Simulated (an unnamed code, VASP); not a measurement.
# Cross-check of TiSe2 between VASP and the unnamed code, part 2 of 2

One calculation is typed for both programs; each brings its own data sets. How far apart do they land? The cell is taken from a series of runs on this material, whose earlier steps may have relaxed, scaled, displaced or heated it; both programs get it as it stands.

VASP 6.6.1 and the unnamed code.

So far: Starting point; VASP: zone-centre phonons, PBEsol.

### Step 3. The unnamed code: zone-centre phonons, PBEsol

Level of this step: the unnamed code beside VASP: Kohn-Sham DFT, plane waves, PBEsol (unnamed code).

The unnamed code runs on its PAW soft_1 files.

The same cell, functional, mesh and smearing now go to the unnamed code, which takes its cutoff from its data sets.

Contents of input.yaml:

```yaml
crystal:
  lattice:
    - [3.6393211195, 0.0, 0.0]
    - [-1.8196605598, 3.0016614687, 0.0]
    - [0.0, 0.0, 29.9272]
  atoms:
    - { symbol: Ti, position: [0.0, 0.0, 0.3341441899] }
    - { symbol: Se, position: [0.3369076671, 0.6738153342, 0.3847166361] }
    - { symbol: Se, position: [0.6630923329, 0.3261846658, 0.2835717437] }
  periodic: [true, true, false]
kpoints:
  mp_grid: { grid: [15, 15, 1] }
hamiltonian:
  xc: pbesol
  pseudopotentials: { kind: paw, paw: { folder: soft_1 }, xc_functional: pbe }
scf:
  occupations: { method: methfessel_paxton, width: 0.2 }
output:
  eigenvalues: true
phonons:
  method: dfpt
```

On the command line:

```sh
> dft run input.yaml --threads 4 --pin off --max-ram 16384MiB --backend cpu --events-out ev --progress --plain --runs-dir out
```

Numbers of over 12 decimals in the logs are rounded to 6 here.

What it wrote:

```text
Warning: crystal.symmetry: narrowed to the stabiliser of the run's FFT grids — unitary ops 4 → 2. A phonons.method: dfpt run fills in the rows of the dynamical matrix that it does not solve by its symmetry operations, which is exact only for operations that map its FFT grids onto themselves: filled in by any other, the frequencies could depend on the order in which like atoms are typed, or, by more than the grids' own error, on where the crystal sits among the grids' points. Excluded: 2 operations. The run can therefore solve more perturbations, solve them on more k-points, or both, and cost more. [rest of the remark cut]
Engine: dft, aarch64-unknown-linux-gnu
Pseudopotentials: kind: paw
Pseudopotential: Ti, paw, valence charge 12, recommended cutoff 420 eV (normal), soft_1/Ti.paw
Pseudopotential: Se, paw, valence charge 16, recommended cutoff 420 eV (normal), soft_1/Se.paw
Functional definition: PBEsol
  exchange = pbesol_x
  correlation = pbesol_c
Crystal: 3 atoms, lattice volume = 326.925 Å³
Basis set: ecut = 420 eV, 6333 PW (Γ), exchange–correlation on 60×60×432 points (8 copies of the dense FFT grid, shifted against one another)
Bands: 27, of which v1, the nominal top of the filled ones, is band 22 counted from 1 (21 counted from 0)
Symmetry: 4 space group operations
k-points: 64 of 225 (irreducible under 2 space group operations, time reversal used)
Non-local potential: Ti, projectors of the file, l = 0: 3, l = 1: 2, l = 2: 3, l = 3: 1
Non-local potential: Se, projectors of the file, l = 0: 2, l = 1: 2, l = 2: 3, l = 3: 1
PAW form: soft (Blöchl's): semilocal exchange-correlation on the pseudo side does not see the compensation charge
PAW frozen core: Ti, regenerated for the run's functional, and the local potential with it (the file was generated under x = pbe(κ = 0.804, μ = 0.219515), c = pbe(β = 0.066725))
PAW frozen core: Se, regenerated for the run's functional, and the local potential with it (the file was generated under x = pbe(κ = 0.804, μ = 0.219515), c = pbe(β = 0.066725))
PAW one-centre angular grid: Ti, 590 points (default); XC on 64 Gauss nodes
PAW one-centre angular grid: Se, 590 points (default); XC on 64 Gauss nodes
Initial density: superposition of atomic densities (neutral atoms: chi_scale 0, normalization atom)
Initial wavefunctions: pseudopotential atomic-orbital guess
Functional: x = pbesol(κ = 0.804, μ = 0.123457), c = pbesol(β = 0.046)
SCF iter   1: F=—  HF=-13326.219335 eV  |F-HF|=—  |Δ(HF+E_count)|=         —  Δρ=2.41e-2  dr2=2.31e0  ethr=3.10e-3  ⟨swp⟩=11.0  Hψ=9963  notcnv=0
preconditioner: auto → LDOS  [insulator: Δε(μ)=0.284 eV  Ē_g=7.629 eV  σ=0.200 eV  W_gap=0.76  n_scr=18 (ndim 8)  ℏωp=8.2 eV  f_vac=0.767  D(μ)=0.27/eV (n_scr^D=2)  ε∞_Penn≈2.2  β→1.0]
SCF iter   2: F=—  HF=-13327.813874 eV  |F-HF|=—  |Δ(HF+E_count)|=    1.59e0  S|Δr|=    0.00e0  Δρ=6.89e-2  dr2=2.30e1  ethr=3.10e-3  ⟨swp⟩=4.5  Hψ=4988  notcnv=0  defer=4  recentre
SCF iter   3: F=—  HF=-13325.740605 eV  |F-HF|=—  |Δ(HF+E_count)|=    2.07e0  S|Δr|=    0.00e0  Δρ=1.20e-2  dr2=6.01e-1  ethr=3.10e-3  ⟨swp⟩=4.2  Hψ=4513  notcnv=0  defer=4
SCF iter   4: F=—  HF=-13325.634379 eV  |F-HF|=—  |Δ(HF+E_count)|=   1.06e-1  S|Δr|=    0.00e0  Δρ=2.65e-3  dr2=2.80e-2  ethr=1.37e-3  ⟨swp⟩=2.8  Hψ=3033  notcnv=0  defer=3
SCF iter   5: F=—  HF=-13325.624288 eV  |F-HF|=—  |Δ(HF+E_count)|=   1.01e-2  S|Δr|=    0.00e0  Δρ=5.58e-4  dr2=1.38e-3  ethr=6.36e-5  ⟨swp⟩=3.1  Hψ=2793  notcnv=0  defer=3
SCF iter   6: F=—  HF=-13325.624088 eV  |F-HF|=—  |Δ(HF+E_count)|=   2.00e-4  S|Δr|=    0.00e0  Δρ=6.47e-5  dr2=1.61e-5  ethr=3.13e-6  ⟨swp⟩=3.3  Hψ=3652  notcnv=0  defer=3
SCF iter   7: F=—  HF=-13325.624089 eV  |F-HF|=—  |Δ(HF+E_count)|=   3.78e-7  S|Δr|=    0.00e0  Δρ=2.86e-5  dr2=2.53e-6  ethr=3.66e-8  ⟨swp⟩=3.2  Hψ=3721  notcnv=0  defer=3
SCF iter   8: F=—  HF=-13325.624145 eV  |F-HF|=—  |Δ(HF+E_count)|=   5.62e-5  S|Δr|=    0.00e0  Δρ=2.69e-6  dr2=6.21e-8  ethr=5.75e-9  ⟨swp⟩=3.0  Hψ=2789  notcnv=0  defer=3
SCF iter   9: F=—  HF=-13325.624145 eV  |F-HF|=—  |Δ(HF+E_count)|=   9.34e-8  S|Δr|=    0.00e0  Δρ=8.90e-7  dr2=4.23e-9  ethr=1.41e-10  ⟨swp⟩=3.1  Hψ=3150  notcnv=0  defer=3
SCF iter  10: F=—  HF=-13325.624145 eV  |F-HF|=—  |Δ(HF+E_count)|=   3.82e-9  S|Δr|=    0.00e0  Δρ=3.67e-7  dr2=5.65e-10  ethr=9.61e-12  ⟨swp⟩=3.0  Hψ=2935  notcnv=0  defer=3
SCF iter  11: F=-13325.624145 eV  HF=-13325.624145 eV  |F-HF|=2.44e-10  |Δ(HF+E_count)|=  9.64e-10  S|Δr|=    0.00e0  Δρ=4.49e-8  dr2=7.08e-12  ethr=1.00e-12  ⟨swp⟩=12.0  Hψ=13949  notcnv=0
SCF 1 converged in 11 iterations: F = -13325.624145 eV  dr2 = 7.08e-12
  greatest PAW one-centre occupation: 1.000 electrons in one spin orbital (limit 2), on the Se atom at site 2 (counted from 0), in its partial waves of l = 2
DFPT response loops at Γ: preconditioner auto → none (partly filled bands, converged f_vac=0.775); β = 0.50; Broyden in place of MSR1
SCF converged after 11 iterations
Stability not checked: this state was not tested for a lower state beside it, because cold or Methfessel-Paxton smearing, or corrected tetrahedra, fill the levels in a way that the test cannot read (fill_not_monotonic; see scf.lower_state_search)
Free energy (F): -13325.624145 eV
Harris-Foulkes:  -13325.624145 eV  (|F-HF|=2.44e-10)
Internal energy: -13325.626080 eV  (E = F + TS)
E sigma→0 (E₀):  -13325.624629 eV
Entropy (-TS):   0.001935 eV (0.645 meV/atom)
Fermi energy:    -5.386092 eV
Step filling:    the computed levels leave a gap of 0.0001 eV = 0.0 smearing widths at the electron count; against every level under it full and every level over it empty, smearing changes F+E_penalty+E_count by -0.412 meV and its σ→0 estimate by -0.896 meV
--- Per-component energies (eV) ---
  E_band       = -1581.103526
  E_kinetic    = 500.329735
  E_local      = -100760.015755  (includes V_loc(G=0)·N_el)
  E_nonlocal   = -644.828061
  E_hartree    = 50099.500593
  E_xc         = -284.286169
  E_vxc        = -325.436774  (∫ρ·V_xc dr)
  E_paw        = -5188.755865  (= ΣΔE_a)
  E_vpaw       = -550.153265  (= ΣTr[D̂ρ^β])
  E_aug_tail   = -0.000811  (compensation charges beyond the density's cutoff)
  E_ewald      = 42950.273965
  E_core_change = 2.156288  (= ΣΔE_core)
  E_smearing   = 0.001935  (= −TS)
  E_closure    = -0.000000  (closes the sum)
  Σ components = -13325.624145   (vs F -13325.624145, Δ=0.00e0)
--- Band table (eV; the first three rows and the last of 64) ---
  k-point 0: bands = [... 18 lower, -7.5711, -6.7040, -5.1288, -5.0858, -4.8977, -4.8169, -4.5358, -1.8748, ... 1 higher]
  k-point 1: bands = [... 18 lower, -7.8097, -6.5121, -5.5755, -5.4805, -4.7499, -4.6688, -4.3333, -2.0450, ... 1 higher]
  k-point 2: bands = [... 18 lower, -7.7980, -6.4008, -6.2363, -6.0197, -4.8129, -4.3192, -4.1278, -2.5179, ... 1 higher]
  k-point 63: bands = [... 18 lower, -8.2884, -8.0637, -7.7157, -6.9571, -4.5213, -4.0874, -3.9718, -2.7943, ... 1 higher]
--- Phonons (Γ-DFPT): 9 representative perturbations + reference, on 64 of 225 k-points (Σ response iterations 41) ---
  ASR residual: 5.571e-5 → 0.000e0 eV/Å²; symmetrization residual: 1.506e-5 eV/Å²
  The last average, over the group as it would stand without the narrowing to the FFT grids, took up to 2.279e-6 eV/Å² of the zone centre's force constants
  ASR residual per site (eV/Å²): 5.57e-5 2.82e-5 2.48e-5
  Γ frequencies (cm⁻¹): 0.00 0.00 0.00 122.92 134.94 137.61 138.12 188.82 290.84
  non-analytic LO–TO correction: not included (Born effective charges unavailable; polar crystals: no LO–TO splitting at Γ)
```

Run time: 5.4 min. Hardware: 4 threads of Arm Neoverse N1, shared host; peak memory 2.2 GiB.

In the SCF lines HF is the Harris–Foulkes energy and dr2 the Hartree energy of the density residual, in eV; the loop may stop once dr2 is under the threshold and the program's other checks hold. Hψ counts applications of the Hamiltonian.

### Step 4. Comparison

Known differences besides the potentials themselves: the unnamed code cuts the interaction across the vacuum, VASP repeats the sheet without a dipole correction; the data sets hold 44 valence electrons in the unnamed code (on its PAW soft_1 files) and 24 in VASP; the cutoff is 420 eV in the unnamed code and 500 eV in VASP; the unnamed code makes its cores anew for this functional, VASP keeps those of its PBE data sets. Total energies have different zeros and are not compared.

Both answers:

| quantity | unnamed code | VASP | difference |
| --- | --- | --- | --- |
| optical mode 1 (cm⁻¹) | 122.9 | 125.4 | -1.99 % |
| optical mode 2 (cm⁻¹) | 134.9 | 135.4 | -0.31 % |
| optical mode 3 (cm⁻¹) | 137.6 | 138.5 | -0.62 % |
| optical mode 4 (cm⁻¹) | 138.1 | 139.7 | -1.10 % |
| optical mode 5 (cm⁻¹) | 188.8 | 189.1 | -0.17 % |
| optical mode 6 (cm⁻¹) | 290.8 | 291.5 | -0.23 % |

Modes are paired by rising frequency, not by their patterns, so a pair may set unlike modes beside each other; they are those without the splitting of longitudinal modes. Where the cell holds vacuum, a pressure given here is an average over it and none of the material.

### Step 5. Results

```
r.m.s. difference of the optical zone-centre modes, each program's sorted by frequency (zone-centre phonons, PBEsol) : 1.3 cm⁻¹
difference in optical mode 1 (zone-centre phonons, PBEsol)                                                           : -2.0 %
```

In words: The r.m.s. difference of the optical zone-centre modes, each program's sorted by frequency is 1.3 cm⁻¹ (zone-centre phonons, PBEsol). The data sets hold unlike numbers of valence electrons (44 in the unnamed code and 24 in VASP), so part of the differences may come from the potentials. Among the rows given in per cent, the largest difference of the zone-centre phonons, PBEsol pair is in optical mode 1, -2.0 %. Such differences can come from data sets, numerical settings and the points named under the comparisons, not from the functional's error against experiment.

[Lines on the potential files, build, host, timing and source positions are cut from VASP's logs without a mark.]

[Logs are printed without paths, hosts, clocks, repeated set-up lines and the standing remarks that a program may print on its own settings, such as how far it seeks lower states.]

[Hosts, paths, dates, database ids (printed as entryN), source tags and the programs' standing remarks are cut or masked in the printed files.]

[VASP runs that did not converge can be left out without a line of their own.]
